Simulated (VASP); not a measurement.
# Sc5Al3Fe3Co9 in VASP: further runs, part 2 of 2

VASP 6.6.1. The steps go on from the part before.

## (3) Single point, PBE

INCAR reads:

```
SYSTEM = Sc5Al3Fe3Co9
PREC = Accurate
ENCUT = 400
EDIFF = 1E-6
ISMEAR = -1
SIGMA = 0.2077
LREAL = Auto
LASPH = .True.
NELM = 120
ALGO = Normal
ISIF = 2
LWAVE = .False.
LCHARG = .True.
GGA = PE
LELF = .True.
LVHAR = .True.
ISYM = -1
NBANDS = 100
GGA_COMPAT = .False.
```

KPOINTS reads:

```
explicit points
1
Reciprocal
  0.25000000   0.25000000   0.25000000 1
```

POSCAR reads:

```
Sc5Al3Fe3Co9
1.0
    6.7732930000      0.1414810000     -0.1319230000
    0.1414810000      6.2815280000      0.1206830000
   -0.1319230000      0.1206830000      7.0232830000
Co Sc Al Fe
9 5 3 3
Direct
    0.5490224319      0.2580778613      0.2349166445
    0.7203475596      0.5685382271      0.1502424881
    1.0568545396      0.4661735238      0.8823870834
    0.5198579716      0.0563370455      0.5572719054
    0.7838430085      0.3112096451      0.4966731666
    0.2459427621      0.7790146590      0.6821870457
    0.9044215433      0.2333891423      0.1452077186
    0.3750634708      0.8835596218      0.3377703664
    0.9776180748      0.8609074166      0.0158479189
    0.5869644633      0.3507718205      0.8888051239
    0.3492766685      0.6450521139      0.0261351852
    0.8281440971      0.7026372645      0.6653687287
    0.1384442476      0.5012568444      0.4379810412
    0.5100349410      0.5377975736      0.4953740743
    0.0654197727     -0.0030047967      0.4308813984
    0.9091580036      0.1406546651      0.8032299459
    0.2876040490      0.1288004519      0.0416781673
    0.2380043366      0.2167244181      0.7144204915
    0.5699462652      0.9497346735      0.9452821695
    0.7052600292      0.9202146687      0.2607483924
```

Potentials or basis: VASP PAW PBE potentials, release 64 (Co, Sc_sv, Al, Fe).

Command:

```sh
$ cat potpaw_PBE.64/Co/POTCAR potpaw_PBE.64/Sc_sv/POTCAR potpaw_PBE.64/Al/POTCAR potpaw_PBE.64/Fe/POTCAR > POTCAR
$ mpirun -np 1 vasp_std > vasp.out
```

OUTCAR:

```text
SYSTEM = Sc5Al3Fe3Co9
   PREC = Accurate
   ENCUT = 400
   EDIFF = 1E-6
   ISMEAR = -1
   LREAL = Auto
   LASPH = .True.
   NELM = 120
   ISIF = 2
   GGA = PE
   ISYM = -1

 ion  position               nearest neighbor table
   1  0.549  0.258  0.235-  20 2.33  17 2.38   2 2.38   5 2.43  10 2.51   7 2.51   4 2.57  14 2.60
                             8 2.76  19 2.86  11 3.03
   2  0.720  0.569  0.150-  20 2.37   1 2.38   7 2.40  10 2.49  11 2.65   9 2.75  14 2.86  19 2.88
                             5 2.88   3 3.07
   3  0.057  0.466  0.882-  18 2.33  16 2.39  11 2.52  12 2.53   7 2.59   9 2.72  17 2.76   6 2.76
                             2 3.07  13 3.19
[... 288 lines left out ...]
  in kB        7.3748631    -65.9818165    -71.7923609     -3.2323853     15.1294227     10.7311476
  external PRESSURE =     -43.4664381 kB  Pullay stress =       0.0000000 kB

 VOLUME and BASIS-vectors are now :
 -----------------------------------------------------------------------------
  energy-cutoff  :      400.00
  volume of cell :      298.46
      direct lattice vectors                 reciprocal lattice vectors
     6.773293000  0.141481000 -0.131923000     0.147764522 -0.003382593  0.002833683
     0.141481000  6.281528000  0.120683000    -0.003382593  0.159326941 -0.002801296
    -0.131923000  0.120683000  7.023283000     0.002833683 -0.002801296  0.142484917

 POSITION                                       TOTAL-FORCE (eV/Angst)
 -----------------------------------------------------------------------------------
      3.72421      1.72715      1.60860        -0.016214     -0.651821      0.384574
      4.93974      3.69134      1.02878         0.877928      1.037238      0.395259
      0.33464      3.04282      6.24601        -0.230716      0.058209      0.127971
      3.45560      0.49469      3.85210         0.649693      0.397745      1.247907
      5.28771      2.12571      3.42243         1.136460     -0.918467     -0.214410
      1.68606      5.01053      4.85276        -0.108660      0.808113      0.278986
[... 12 lines left out ...]
      3.87008      6.16050      6.67841         1.548748     -0.470042     -0.645925
      4.87273      5.91160      1.84932         1.260526     -0.018995      0.347602
 -----------------------------------------------------------------------------------
    total drift:                                0.004383     -0.002174      0.000169

  FREE ENERGIE OF THE ION-ELECTRON SYSTEM (eV)
  ---------------------------------------------------
  free  energy   TOTEN  =      -128.6445306271 eV

  energy  without entropy=     -124.3693209898  energy(sigma->0) =     -126.50692581
```

It took 2.6 min on 1 thread of Intel Xeon Platinum 8488C (Sapphire Rapids), shared host; peak memory 0.31 GiB.

What came out:

```yaml
Free_energy: -128.6445 eV
Pressure: -4.3 GPa
Largest_force: 2.725 eV/Å
Band_gap_on_the_k_mesh: zero (an odd number of electrons rules out a gap without spin polarisation)
```

Forces in eV/Å, atoms in the order of the input:
```
Co  -0.016 -0.652  0.385
Co   0.878  1.037  0.395
Co  -0.231  0.058  0.128
Co   0.650  0.398  1.248
Co   1.136 -0.918 -0.214
Co  -0.109  0.808  0.279
Co  -0.208 -0.326  0.226
Co  -0.274 -0.176 -1.415
Co  -0.199 -0.913  1.077
Sc   0.317 -0.353 -1.258
Sc  -1.047  0.700  1.383
Sc   0.604  1.399  1.192
Sc  -1.898 -0.750 -1.277
Sc  -0.107  0.332 -0.732
Al  -0.913  0.730 -0.467
Al   0.152 -0.756 -0.933
Al  -2.450 -0.076  1.191
Fe   0.905 -0.053 -0.909
Fe   1.549 -0.470 -0.646
Fe   1.261 -0.019  0.348
```

Levels at points of the mesh, in eV from the Fermi level:
| k point | band 83 | band 84 | band 85 | band 86 | band 87 | band 88 |
| --- | --- | --- | --- | --- | --- | --- |
| (0.25, 0.25, 0.25) | -0.20 | -0.14 | -0.02 | 0.08 | 0.11 | 0.14 |

Caveat: the atoms stand as in a frame of molecular dynamics; the run has no spin polarisation.

## (4) Single point, PBE

INCAR reads:

```
PREC = Accurate
ENCUT = 400
EDIFF = 1E-6
ISMEAR = -1
SIGMA = 0.2077
LREAL = Auto
LASPH = True
NELM = 120
ALGO = Normal
ISIF = 2
LWAVE = False
LCHARG = True
GGA = PE
LELF = True
LVHAR = True
ISYM = -1
NBANDS = 100
GGA_COMPAT = False
```

KPOINTS is that of step 3.

POSCAR reads:

```
Sc5Al3Fe3Co9
1.0
    6.7732930000      0.1414810000     -0.1319230000
    0.1414810000      6.2815280000      0.1206830000
   -0.1319230000      0.1206830000      7.0232830000
Co Sc Al Fe
9 5 3 3
Direct
    0.5371990649      0.2506779236      0.2142069953
    0.8509217578      0.5716090882      0.1096943768
    1.1103106541      0.5024329536      0.9013901898
    0.5596496585      0.0607829176      0.5346205182
    0.7781443767      0.3154680257      0.4606292403
    0.2085676352      0.7348552410      0.6678726079
    0.9126471699      0.2493176860      0.1097564695
    0.3232548013      0.8815985317      0.3089144760
    0.9856826466      0.8586656431      0.0627126753
    0.5726651773      0.3441704035      0.8738325355
    0.3631845089      0.7105289891      0.0460756914
    0.8563632189      0.6881181119      0.7039988061
    0.0799350798      0.4889745213      0.4108329913
    0.4831217832      0.5743746063      0.4880080476
    0.0513577156      0.0147659034      0.4387479859
    0.9351621290      0.1661918783      0.7887638671
    0.2245670943      0.1706312101      0.0058276562
    0.2303825017      0.2348744629      0.6889432472
    0.6511011862      0.9863106250      0.8821685381
    0.7332639370      0.8951449401      0.2507484892
```

Command:

```sh
$ cat potpaw_PBE.64/Co/POTCAR potpaw_PBE.64/Sc_sv/POTCAR potpaw_PBE.64/Al/POTCAR potpaw_PBE.64/Fe/POTCAR > POTCAR
$ mpirun -np 1 vasp_std > vasp.out
```

It took 2.9 min on 1 thread of Intel Xeon Platinum 8488C (Sapphire Rapids), shared host; peak memory 0.31 GiB.

It converged, with:

```yaml
Free_energy: -127.5479 eV
Pressure: 0.2 GPa
Largest_force: 3.844 eV/Å
Band_gap_on_the_k_mesh: zero (an odd number of electrons rules out a gap without spin polarisation)
```

Forces on the atoms (eV/Å):
```
Co  -0.165 -0.744  0.425
Co  -2.875  0.495  0.440
Co  -0.402 -0.361  0.237
Co  -0.286 -0.712  0.718
Co   0.138 -0.559 -0.097
Co   0.730  1.262 -0.313
Co  -1.465 -2.510  1.430
Co   1.140  1.730  0.450
Co   1.712  1.586 -0.797
Sc  -0.305  0.906 -0.356
Sc   0.997 -0.380 -0.448
Sc  -0.718  0.970  0.380
Sc   0.378  0.322 -1.474
Sc   1.100  0.041 -0.709
Al  -1.412  0.272 -0.193
Al  -1.648 -0.645 -1.274
Al   2.129 -1.464  2.847
Fe   2.292 -0.003 -2.236
Fe  -0.508 -0.977  0.440
Fe  -0.834  0.770  0.529
```

Stress tensor (GPa, compression positive):
```
 4.53  0.73 -1.71
 0.73 -1.71  0.78
-1.71  0.78 -2.27
```

Levels at points of the mesh, in eV from the Fermi level:
```tsv
k point	band 83	band 84	band 85	band 86	band 87	band 88
(0.25, 0.25, 0.25)	-0.15	-0.10	-0.02	0.05	0.10	0.15
```

Caveat: the atoms stand as in a frame of molecular dynamics; the run has no spin polarisation. Spin polarisation is off, so any magnetic state and its effect on volume and gap are missing.

## (5) Summary

```csv
cell,cutoff (eV),smearing,mended,gap on the mesh (eV),pressure (GPa),largest force (eV/Å)
"as given, atomic positions A",520,fermi-dirac 0.0827 eV,-,none,-1.0,2.41
"as given, atomic positions B",400,fermi-dirac 0.2077 eV,yes,none,-4.3,2.73
"as given, atomic positions C",400,fermi-dirac 0.2077 eV,yes,none,0.2,3.84
```

Alike in all rows: task single point; level PBE; potentials or basis VASP PAW PBE potentials, release 64 (Co, Sc_sv, Al, Fe); no spin polarisation; k mesh 1 × 1 × 1, shifted.

Caveats: some runs use coarse meshes; the atoms stand as in a frame of molecular dynamics; the run has no spin polarisation.

Absolute energies hang on the potentials; compare differences alone.
